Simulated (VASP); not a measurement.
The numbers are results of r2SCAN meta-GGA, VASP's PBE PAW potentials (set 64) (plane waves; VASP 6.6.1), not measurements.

A VASP calculation is set up with these files.

POSCAR:
```
FeGe
1
    4.9904366273     0.0000000000    -0.0000000000
   -2.4952183136     4.3218453338     0.0000000000
    0.0000000000     0.0000000000     4.1021328070
Fe Ge
3 3
Direct
  0.5000000000   0.0000000000   0.0000000000
  0.5000000000   0.5000000000   0.0000000000
  0.0000000000   0.5000000000   0.0000000000
  0.0000000000   0.0000000000   0.0000000000
  0.3333330000   0.6666670000   0.5000000000
  0.6666670000   0.3333330000   0.5000000000
```

### KPOINTS
```
Automatic mesh
0
Gamma
7 7 7
0 0 0
```

INCAR:
```
SYSTEM = FeGe
PREC = Accurate
ENCUT = 400
EDIFF = 1E-6
NELM = 100
ALGO = Normal
LREAL = .FALSE.
LASPH = .TRUE.
ISMEAR = 1
SIGMA = 0.1
METAGGA = R2SCAN
LMIXTAU = .TRUE.
LMAXMIX = 4
ISPIN = 2
LORBIT = 10
LWAVE = .FALSE.
LCHARG = .FALSE.
IBRION = 2
ISIF = 3
NSW = 60
EDIFFG = -0.02
```

POTCAR, in this order: Fe Ge_d (PBE.64 set). Program: vasp_std. The INCAR's line for the spin-polarised start is left out here.

Output of the run:

OUTCAR:
```
 ion  position               nearest neighbor table
   1  0.500  0.000  0.000-   4 2.50   4 2.50   2 2.50   2 2.50   3 2.50   3 2.50   6 2.51   5 2.51
                             6 2.51   5 2.51
   2  0.500  0.500  0.000-   3 2.50   3 2.50   1 2.50   1 2.50   4 2.50   4 2.50   6 2.51   5 2.51
                             6 2.51   5 2.51
   3  0.000  0.500  0.000-   2 2.50   2 2.50   4 2.50   4 2.50   1 2.50   1 2.50   6 2.51   5 2.51
                             6 2.51   5 2.51
   4  0.000  0.000  0.000-   1 2.50   1 2.50   3 2.50   3 2.50   2 2.50   2 2.50
   5  0.333  0.667  0.500-   3 2.51   3 2.51   1 2.51   1 2.51   2 2.51   2 2.51   6 2.88   6 2.88
                             6 2.88
   6  0.667  0.333  0.500-   3 2.51   3 2.51   1 2.51   1 2.51   2 2.51   2 2.51   5 2.88   5 2.88
                             5 2.88
  LATTYP: Found a hexagonal cell.
 ALAT       =     4.9904366273
 C/A-ratio  =     0.8219987775
 Subroutine PRICEL returns:
 Original cell was already a primitive cell.
 Subroutine GETGRP returns: Found 24 space group operations
The static configuration has the point symmetry D_6h.
The dynamic configuration has the point symmetry D_6h.
The overall configuration has the point symmetry D_6h.
 Subroutine INISYM returns: Found 24 space group operations
 Subroutine IBZKPT returns following result:
 Found     32 irreducible k-points:

 Following reciprocal coordinates:
            Coordinates               Weight
  0.000000  0.000000  0.000000      1.000000
  0.142857  0.000000  0.000000      6.000000
  0.285714  0.000000  0.000000      6.000000
  0.428571 -0.000000  0.000000      6.000000
  0.142857  0.142857  0.000000      6.000000
  0.285714  0.142857  0.000000     12.000000
  0.428571  0.142857  0.000000      6.000000
  0.285714  0.285714  0.000000      6.000000
  0.000000  0.000000  0.142857      2.000000
  0.142857  0.000000  0.142857     12.000000
  0.285714  0.000000  0.142857     12.000000
  0.428571 -0.000000  0.142857     12.000000
  0.142857  0.142857  0.142857     12.000000
  0.285714  0.142857  0.142857     24.000000
  0.428571  0.142857  0.142857     12.000000
  0.285714  0.285714  0.142857     12.000000
  0.000000  0.000000  0.285714      2.000000
  0.142857  0.000000  0.285714     12.000000
  0.285714  0.000000  0.285714     12.000000
  0.428571 -0.000000  0.285714     12.000000
  0.142857  0.142857  0.285714     12.000000
  0.285714  0.142857  0.285714     24.000000
  0.428571  0.142857  0.285714     12.000000
  0.285714  0.285714  0.285714     12.000000
  0.000000  0.000000  0.428571      2.000000
  0.142857  0.000000  0.428571     12.000000
  0.285714  0.000000  0.428571     12.000000
  0.428571 -0.000000  0.428571     12.000000
  0.142857  0.142857  0.428571     12.000000
  0.285714  0.142857  0.428571     24.000000
  0.428571  0.142857  0.428571     12.000000
  0.285714  0.285714  0.428571     12.000000
   k-points           NKPTS =     32   k-points in BZ     NKDIM =     32   number of bands    NBANDS=     42
   number of dos      NEDOS =    301   number of ions     NIONS =      6
   total plane-waves  NPLWV =  36288
   dimension x,y,z NGX =    36 NGY =   36 NGZ =   28
   dimension x,y,z NGXF=    72 NGYF=   72 NGZF=   56
   ions per type =               3   3
   PREC   = accura    normal or accurate (medium, high low for compatibility)
   ISTART =      0    job   : 0-new  1-cont  2-samecut
   ICHARG =      2    charge: 1-file 2-atom 10-const
   ISPIN  =      2    spin polarized calculation?
   LNONCOLLINEAR =      F non collinear calculations
   LSORBIT =      F    spin-orbit coupling
   INIWAV =      1    electr: 0-lowe 1-rand  2-diag
   ENCUT  =  400.0 eV  29.40 Ry    5.42 a.u.   8.14  8.14  6.69*2*pi/ulx,y,z
   NELM   =    100;   NELMIN=  2; NELMDL= -5     # of ELM steps
   EDIFF  = 0.1E-05   stopping-criterion for ELM
...
```

**OSZICAR**
```
       N       E                     dE             d eps       ncg     rms          rms(c)
DAV:   1     0.573211822615E+03    0.57321E+03   -0.25657E+04  6192   0.356E+03
DAV:   2     0.258006645950E+02   -0.54741E+03   -0.52442E+03  5376   0.796E+02
DAV:   3    -0.873138279974E+02   -0.11311E+03   -0.10795E+03  5418   0.235E+02
DAV:   4    -0.947286405329E+02   -0.74148E+01   -0.72669E+01  6552   0.697E+01
DAV:   5    -0.949196619246E+02   -0.19102E+00   -0.19036E+00  6382   0.118E+01    0.239E+01
DAV:   6    -0.935057352145E+02    0.14139E+01   -0.10038E+02  6464   0.933E+01    0.308E+01
DAV:   7    -0.845001055699E+02    0.90056E+01   -0.28318E+01  6444   0.579E+01    0.667E+00
DAV:   8    -0.846389538180E+02   -0.13885E+00   -0.34714E+00  7238   0.102E+01    0.472E+00
DAV:   9    -0.846915085263E+02   -0.52555E-01   -0.38831E-01  5938   0.592E+00    0.231E+00
DAV:  10    -0.847141475450E+02   -0.22639E-01   -0.10565E-01  6776   0.325E+00    0.127E+00
DAV:  11    -0.847154727198E+02   -0.13252E-02   -0.23670E-02  6574   0.177E+00    0.644E-01
DAV:  12    -0.847161731021E+02   -0.70038E-03   -0.86455E-03  6866   0.711E-01    0.171E-01
DAV:  13    -0.847167354333E+02   -0.56233E-03   -0.18556E-03  5984   0.347E-01    0.776E-02
DAV:  14    -0.847167810081E+02   -0.45575E-04   -0.22773E-04  6758   0.140E-01    0.356E-02
DAV:  15    -0.847167808910E+02    0.11715E-06   -0.40535E-05  6232   0.606E-02    0.193E-02
DAV:  16    -0.847167778196E+02    0.30714E-05   -0.60723E-06  5338   0.366E-02    0.650E-03
DAV:  17    -0.847167761525E+02    0.16671E-05   -0.19116E-06  3968   0.154E-02    0.327E-03
DAV:  18    -0.847167763268E+02   -0.17428E-06   -0.56637E-07  2830   0.954E-03
   1 F= -.84716776E+02 E0= -.84716308E+02  d E =-.847168E+02  mag=     6.7286
```

OUTCAR:
```
------------------------ aborting loop because EDIFF is reached ----------------------------------------
  FORCE on cell =-STRESS in cart. coord.  units (eV):
  Direction    XX          YY          ZZ          XY          YZ          ZX
  --------------------------------------------------------------------------------------
  Total       -0.0772208     -0.0772208      0.0286550     -0.0000000     -0.0000000     -0.0000000
  in kB       -1.3983873     -1.3983876      0.5189115     -0.0000000     -0.0000000     -0.0000000
  external PRESSURE =      -0.7592878 kB  Pullay stress =       0.0000000 kB
  volume of cell :       88.47
      direct lattice vectors                 reciprocal lattice vectors
     4.990436627  0.000000000  0.000000000     0.200383268  0.115691322  0.000000000
    -2.495218314  4.321845334  0.000000000     0.000000000  0.231382644  0.000000000
     0.000000000  0.000000000  4.102132807     0.000000000  0.000000000  0.243775628
 POSITION                                       TOTAL-FORCE (eV/Angst)
 -----------------------------------------------------------------------------------
      2.49522      0.00000      0.00000        -0.000000      0.000000      0.000000
      1.24761      2.16092      0.00000        -0.000000      0.000000      0.000000
     -1.24761      2.16092      0.00000        -0.000000      0.000000      0.000000
      0.00000      0.00000      0.00000        -0.000000      0.000000      0.000000
     -0.00000      2.88123      2.05107         0.000000     -0.000000      0.000000
      2.49522      1.44061      2.05107        -0.000000      0.000000      0.000000
 -----------------------------------------------------------------------------------
    total drift:                                0.000000      0.000000      0.000000
  FREE ENERGIE OF THE ION-ELECTRON SYSTEM (eV)
  ---------------------------------------------------
  free  energy   TOTEN  =       -84.7167763268 eV

  energy  without entropy=      -84.7153723037  energy(sigma->0) =      -84.71630832

 total charge

# of ion       s       p       d       tot
------------------------------------------
    1        0.438   0.583   6.328   7.349
    2        0.438   0.583   6.328   7.349
    3        0.438   0.583   6.328   7.349
    4        1.139   1.186  10.043  12.369
    5        1.115   1.206  10.070  12.391
    6        1.115   1.206  10.070  12.391
--------------------------------------------------
tot          4.685   5.346  49.166  59.197

 magnetization (x)

# of ion       s       p       d       tot
------------------------------------------
    1        0.010  -0.008   2.372   2.375
    2        0.010  -0.008   2.372   2.375
    3        0.010  -0.008   2.372   2.375
    4        0.012  -0.121   0.000  -0.109
    5        0.008  -0.085  -0.005  -0.082
    6        0.008  -0.085  -0.005  -0.082
--------------------------------------------------
tot          0.058  -0.315   7.108   6.851

 reached required accuracy - stopping structural energy minimisation
```
(Selected blocks of OUTCAR.)

The run has a ferromagnetic start, with all iron moments parallel, and stays ferromagnetic. Hexagonal FeGe is in fact an antiferromagnet whose iron layers alternate in spin along c, an order that this cell, one iron layer thick, can't hold.

The structure comes from a computed database's FeGe entry (P6/mmm); how it stands against other phases isn't given here. It was relaxed first. The start is the result of an earlier pass.
